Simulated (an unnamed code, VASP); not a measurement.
**Cross-check of SiC (regrown after partial melting: SiC, (100)) between VASP and the unnamed code**

Aim: how closely do two programs agree when they are given the same cell, functional and k mesh? Of the first pair: The structure shown is the start of the unnamed-code relaxation below; VASP solves that cell, so the two are compared at the walk's first step.

Method: plane waves, with VASP 6.6.1 beside it; PBE, in the unnamed code.

## (1) Set-up

The cell holds 192 atoms: 96 Si and 96 C. Cell: a = 8.850 Å, b = 8.850 Å, c = 27.668 Å, α = 90.0°, β = 90.0°, γ = 90.0°. It derives from SiC (zincblende SiC). As first built, before any earlier steps moved the atoms or strained the cell (in the runner's words): A 2 x 2 x 6 block of zincblende SiC (a = 4.425 A) with its (100) planes normal to z; the lower 33 % held fixed, the rest melted at 5000 K for 10 ps and cooled to 3570 K at 1000 K/ps with the Erhart-Albe potential (Erhart and Albe, Phys. Rev. B 71, 035211 (2005)); then all atoms free for 1 ps at 3570 K, the cell's length along z at zero stress. . The structure's axis is c.

## (2) the unnamed code: relaxation, PBE

The unnamed code runs on its default PAW (the set named soft_2) files.

The two programs are compared at the cell with which this relaxation starts, whose forces are those of its first step.

input.yaml

```yaml
crystal:
  lattice:
    - [8.85, 0.0, 0.0]
    - [0.0, 8.85, 0.0]
    - [0.0, 0.0, 27.66793]
  atoms:
    - { symbol: Si, position: [0.04136, 0.85548, 0.98726] }
    - { symbol: C, position: [0.16015, 0.95504, 0.02677] }
    - { symbol: Si, position: [0.03708, 0.09927, 0.06705] }
    - { symbol: C, position: [0.15763, 0.23178, 0.11206] }
    - { symbol: Si, position: [0.2907, 0.84346, 0.06816] }
    - { symbol: C, position: [0.43888, 0.99679, 0.11129] }
    - { symbol: Si, position: [0.29405, 0.09768, 0.98151] }
    - { symbol: C, position: [0.4062, 0.25961, 0.01453] }
    - { symbol: Si, position: [0.06117, 0.85083, 0.14924] }
    - { symbol: C, position: [0.18092, 0.98317, 0.18722] }
    - { symbol: Si, position: [0.03175, 0.14029, 0.22501] }
    - { symbol: C, position: [0.20681, 0.25899, 0.26575] }
    - { symbol: Si, position: [0.31768, 0.87068, 0.23823] }
    - { symbol: C, position: [0.44793, 0.0001, 0.27063] }
    - { symbol: Si, position: [0.30394, 0.11946, 0.15027] }
    - { symbol: C, position: [0.44147, 0.215, 0.1858] }
    - { symbol: Si, position: [0.0526, 0.34442, 0.98552] }
    - { symbol: C, position: [0.16016, 0.4763, 0.01643] }
    - { symbol: Si, position: [0.04827, 0.60136, 0.05973] }
    - { symbol: C, position: [0.18311, 0.73482, 0.11643] }
    - { symbol: Si, position: [0.28138, 0.33905, 0.06401] }
    - { symbol: C, position: [0.40915, 0.4692, 0.1064] }
    - { symbol: Si, position: [0.27653, 0.62491, 0.97658] }
    - { symbol: C, position: [0.41254, 0.75229, 0.0185] }
    - { symbol: Si, position: [0.04669, 0.37223, 0.14612] }
    - { symbol: C, position: [0.1887, 0.49601, 0.18094] }
    - { symbol: Si, position: [0.0959, 0.62623, 0.22697] }
    - { symbol: C, position: [0.21017, 0.75097, 0.27434] }
    - { symbol: Si, position: [0.31709, 0.36422, 0.22541] }
    - { symbol: C, position: [0.43011, 0.5211, 0.27522] }
[... 156 atom lines left out ...]
    - { symbol: Si, position: [0.552, 0.61312, 0.89827] }
    - { symbol: C, position: [0.68577, 0.737, 0.94026] }
    - { symbol: Si, position: [0.78488, 0.37382, 0.90239] }
    - { symbol: C, position: [0.92802, 0.4809, 0.93964] }
    - { symbol: Si, position: [0.79294, 0.60481, 0.81361] }
    - { symbol: C, position: [0.93625, 0.72635, 0.84927] }
kpoints:
  mp_grid: { grid: [2, 2, 1] }
hamiltonian:
  xc: pbe
scf:
  occupations: { method: gaussian, width: 0.05 }
output:
  forces: true
relax:
  f_tol: 0.05
  max_steps: 63
```

On the command line:

```
$ dft run input.yaml --threads 8 --pin off --max-ram 15872MiB --backend cpu --events-out ev --progress --plain --runs-dir out
```

Numbers of over 12 decimals in the logs are rounded to 6 here.

Log:

```text
Engine: dft, aarch64-unknown-linux-gnu
Pseudopotentials: kind: paw
Pseudopotential: Si, paw, valence charge 4, recommended cutoff 420 eV (normal), Si.paw
Pseudopotential: C, paw, valence charge 4, recommended cutoff 420 eV (normal), C.paw
Functional definition: PBE
  parameter kappa = 0.804
  parameter beta = 0.066725
  exchange = pbe_x(kappa = kappa, mu = beta*pi^2/3)
  correlation = pbe_c(beta = beta)
Crystal: 192 atoms, lattice volume = 2167.021 Å³
Basis set: ecut = 420 eV, 42349 PW (Γ), exchange–correlation on 120×120×384 points (8 copies of the dense FFT grid, shifted against one another)
Bands: 576, of which v1, the nominal top of the filled ones, is band 384 counted from 1 (383 counted from 0)
Symmetry: 1 space group operations
Space group: P1 (ITA 1), of the structure as read, at distance tolerance 1.3e-4 Å
k-points: 4
Non-local potential: Si, projectors of the file, l = 0: 2, l = 1: 2, l = 2: 2
Non-local potential: C, projectors of the file, l = 0: 2, l = 1: 2, l = 2: 1
PAW form: soft (Blöchl's): semilocal exchange-correlation on the pseudo side does not see the compensation charge
PAW one-centre angular grid: Si, 110 points (default); XC on 64 Gauss nodes
PAW one-centre angular grid: C, 110 points (default); XC on 64 Gauss nodes
Initial density: superposition of atomic densities (neutral atoms: chi_scale 0, normalization atom), corrected by the library's trained network
Initial wavefunctions: pseudopotential atomic-orbital guess
Functional: x = pbe(κ = 0.804, μ = 0.219515), c = pbe(β = 0.066725)
SCF iter   1: F=—  HF=-85098.548708 eV  |F-HF|=—  |Δ(HF+E_count)|=         —  Δρ=3.96e-3  dr2=7.64e-1  ethr=1.77e-3  ⟨swp⟩=5.8  Hψ=10419  notcnv=0  defer=406
preconditioner: auto → Resta (q_TF=auto, 2.295 Å⁻¹)  ε∞=5.1  [insulator: Δε(μ)=0.366 eV  Ē_g=10.909 eV  σ=0.050 eV  W_gap=1.00  n_scr=456 (ndim 8)  ℏωp=22.1 eV  f_vac=0.000  D(μ)=0.00/eV (n_scr^D=0)  ε∞_Penn≈5.1]
SCF iter   2: F=—  HF=-85098.478694 eV  |F-HF|=—  |Δ(HF+E_count)|=   7.00e-2  Δρ=1.93e-3  dr2=2.81e-1  ethr=9.94e-5  ⟨swp⟩=1.0  Hψ=2652  notcnv=0  defer=615
SCF iter   3: F=—  HF=-85098.447168 eV  |F-HF|=—  |Δ(HF+E_count)|=   3.15e-2  Δρ=3.74e-4  dr2=3.59e-2  ethr=3.66e-5  ⟨swp⟩=2.0  Hψ=2115  notcnv=0  defer=615
SCF iter   4: F=—  HF=-85098.443077 eV  |F-HF|=—  |Δ(HF+E_count)|=   4.09e-3  Δρ=1.65e-4  dr2=3.37e-3  ethr=4.68e-6  ⟨swp⟩=1.5  Hψ=2306  notcnv=0  defer=736
SCF iter   5: F=—  HF=-85098.442701 eV  |F-HF|=—  |Δ(HF+E_count)|=   3.76e-4  Δρ=6.00e-5  dr2=2.40e-4  ethr=4.39e-7  ⟨swp⟩=2.2  Hψ=2410  notcnv=0  defer=736
SCF iter   6: F=-85098.442660 eV  HF=-85098.442667 eV  |F-HF|=6.97e-6  |Δ(HF+E_count)|=   3.41e-5  Δρ=1.39e-5  dr2=1.03e-5  ethr=8.14e-9  ⟨swp⟩=2.0  Hψ=6437  notcnv=0
SCF 1 converged in 6 iterations: F = -85098.442660 eV  dr2 = 1.03e-5
  greatest PAW one-centre occupation: 0.673 electrons in one spin orbital (limit 2), on the C atom at site 41 (counted from 0), in its partial waves of l = 0
relax step   1: F+E_penalty+E_count = -85098.44265976 eV  Δ(F+E_penalty+E_count) = +0.000e0 eV  max|allowed force component| = 6.428e0 eV/Å  Δτ_max = 0.0000 Å  (6 SCF iters, dr2 threshold 6.25e-5 eV, accepted)
Initial density: handed on by an earlier stage of this run
Initial wavefunctions: those handed on with the density
iter 1 solved again at ethr=7.20e-4 eV; its pass at ethr=3.10e-3 eV (dr2=5.53e0 eV) is discarded
SCF iter   1: F=—  HF=-85133.221331 eV  |F-HF|=—  |Δ(HF+E_count)|=         —  Δρ=1.52e-2  dr2=5.56e0  ethr=7.20e-4  ⟨swp⟩=1.0  Hψ=8092  notcnv=0  defer=742
preconditioner: auto → Resta (q_TF=auto, 2.295 Å⁻¹)  ε∞=5.0  [insulator: Δε(μ)=0.802 eV  Ē_g=11.102 eV  σ=0.050 eV  W_gap=1.00  n_scr=456 (ndim 8)  ℏωp=22.1 eV  f_vac=0.000  D(μ)=0.00/eV (n_scr^D=0)  ε∞_Penn≈5.0]
SCF iter   2: F=—  HF=-85131.885084 eV  |F-HF|=—  |Δ(HF+E_count)|=    1.34e0  Δρ=7.27e-3  dr2=1.21e0  ethr=7.20e-4  ⟨swp⟩=3.0  Hψ=2929  notcnv=0  defer=742
SCF iter   3: F=—  HF=-85131.566415 eV  |F-HF|=—  |Δ(HF+E_count)|=   3.19e-1  Δρ=9.37e-4  dr2=1.63e-2  ethr=1.57e-4  ⟨swp⟩=2.0  Hψ=2786  notcnv=0  defer=742
SCF iter   4: F=—  HF=-85131.567513 eV  |F-HF|=—  |Δ(HF+E_count)|=   1.10e-3  Δρ=1.48e-4  dr2=8.40e-4  ethr=2.12e-6  ⟨swp⟩=3.0  Hψ=4124  notcnv=0  defer=742
iter 5 did not close the SCF: its close was put off for the readings that it lacked (scf_convergence_deferred on its scf_iter line)
SCF iter   5: F=-85131.567543 eV  HF=-85131.567602 eV  |F-HF|=5.94e-5  |Δ(HF+E_count)|=   8.95e-5  Δρ=3.57e-5  dr2=9.45e-5  ethr=1.09e-7  ⟨swp⟩=2.0  Hψ=2732  notcnv=0  defer=742
SCF iter   6: F=-85131.567594 eV  HF=-85131.567605 eV  |F-HF|=1.07e-5  |Δ(HF+E_count)|=   2.60e-6  Δρ=8.73e-6  dr2=1.17e-5  ethr=1.23e-8  ⟨swp⟩=1.8  Hψ=5411  notcnv=0
SCF 2 converged in 6 iterations: F = -85131.567594 eV  dr2 = 1.17e-5
[...]
- { symbol: C, position: [0.428847, 0.987927, 0.774279] }
    - { symbol: Si, position: [0.304190, 0.113111, 0.649316] }
    - { symbol: C, position: [0.429051, 0.238073, 0.690987] }
    - { symbol: Si, position: [0.053807, 0.862943, 0.815928] }
    - { symbol: C, position: [0.178768, 0.987920, 0.857599] }
    - { symbol: Si, position: [0.053730, 0.112856, 0.899264] }
    - { symbol: C, position: [0.178744, 0.237855, 0.940914] }
    - { symbol: Si, position: [0.303788, 0.862910, 0.899226] }
    - { symbol: C, position: [0.428794, 0.987900, 0.940890] }
    - { symbol: Si, position: [0.303785, 0.112921, 0.815940] }
    - { symbol: C, position: [0.428792, 0.237913, 0.857587] }
    - { symbol: Si, position: [0.054610, 0.363448, 0.315958] }
    - { symbol: C, position: [0.179648, 0.488417, 0.357645] }
    - { symbol: Si, position: [0.054705, 0.613399, 0.399358] }
    - { symbol: C, position: [0.179688, 0.738360, 0.441014] }
    - { symbol: Si, position: [0.304626, 0.363366, 0.399331] }
    - { symbol: C, position: [0.429663, 0.488312, 0.441006] }
    - { symbol: Si, position: [0.304579, 0.613477, 0.315965] }
    - { symbol: C, position: [0.429680, 0.738402, 0.357631] }
    - { symbol: Si, position: [0.054535, 0.363225, 0.482693] }
    - { symbol: C, position: [0.179484, 0.488218, 0.524338] }
    - { symbol: Si, position: [0.054425, 0.613163, 0.566017] }
    - { symbol: C, position: [0.179354, 0.738106, 0.607674] }
    - { symbol: Si, position: [0.304421, 0.363167, 0.565979] }
    - { symbol: C, position: [0.429294, 0.488115, 0.607656] }
    - { symbol: Si, position: [0.304597, 0.613264, 0.482673] }
    - { symbol: C, position: [0.429589, 0.738174, 0.524342] }
    - { symbol: Si, position: [0.054210, 0.363044, 0.649337] }
    - { symbol: C, position: [0.179044, 0.488012, 0.691003] }
    - { symbol: Si, position: [0.053926, 0.612926, 0.732648] }
    - { symbol: C, position: [0.178867, 0.737906, 0.774303] }
    - { symbol: Si, position: [0.303922, 0.362995, 0.732650] }
    - { symbol: C, position: [0.428929, 0.487979, 0.774281] }
    - { symbol: Si, position: [0.304153, 0.612992, 0.649318] }
    - { symbol: C, position: [0.429035, 0.738010, 0.690955] }
    - { symbol: Si, position: [0.053787, 0.362893, 0.815961] }
    - { symbol: C, position: [0.178786, 0.487923, 0.857595] }
    - { symbol: Si, position: [0.053757, 0.612898, 0.899225] }
    - { symbol: C, position: [0.178734, 0.737952, 0.940892] }
    - { symbol: Si, position: [0.303732, 0.362881, 0.899253] }
    - { symbol: C, position: [0.428692, 0.487981, 0.940894] }
    - { symbol: Si, position: [0.303879, 0.612924, 0.815941] }
    - { symbol: C, position: [0.428867, 0.737937, 0.857576] }
    - { symbol: Si, position: [0.554631, 0.863468, 0.315963] }
    - { symbol: C, position: [0.679636, 0.988432, 0.357649] }
    - { symbol: Si, position: [0.554595, 0.113362, 0.399313] }
    - { symbol: C, position: [0.679616, 0.238264, 0.440992] }
    - { symbol: Si, position: [0.804676, 0.863410, 0.399338] }
[...]
- { symbol: Si, position: [0.554144, 0.363051, 0.649315] }
    - { symbol: C, position: [0.679044, 0.488026, 0.690966] }
    - { symbol: Si, position: [0.553922, 0.612976, 0.732598] }
    - { symbol: C, position: [0.678865, 0.737983, 0.774260] }
    - { symbol: Si, position: [0.803892, 0.362934, 0.732638] }
    - { symbol: C, position: [0.928836, 0.487909, 0.774301] }
    - { symbol: Si, position: [0.804214, 0.613031, 0.649326] }
    - { symbol: C, position: [0.929103, 0.738016, 0.690986] }
    - { symbol: Si, position: [0.553808, 0.362897, 0.815929] }
    - { symbol: C, position: [0.678774, 0.487892, 0.857581] }
    - { symbol: Si, position: [0.553754, 0.612927, 0.899237] }
    - { symbol: C, position: [0.678794, 0.737933, 0.940903] }
    - { symbol: Si, position: [0.803755, 0.362919, 0.899248] }
    - { symbol: C, position: [0.928758, 0.487923, 0.940894] }
    - { symbol: Si, position: [0.803777, 0.612905, 0.815913] }
    - { symbol: C, position: [0.928774, 0.737869, 0.857574] }
```

It took 6.2 min on 8 threads of Arm Neoverse V2, shared host; peak memory 8.1 GiB.

[end of part 1 of 2]

[Lines on the potential files, build, host, timing and source positions are cut from VASP's logs without a mark.]

[Logs are printed without paths, hosts, clocks, repeated set-up lines and the standing remarks that a program may print on its own settings, such as how far it seeks lower states.]

[Hosts, paths, dates, database ids (printed as entryN), source tags and the programs' standing remarks are cut or masked in the printed files.]

[VASP runs that did not converge can be left out without a line of their own.]
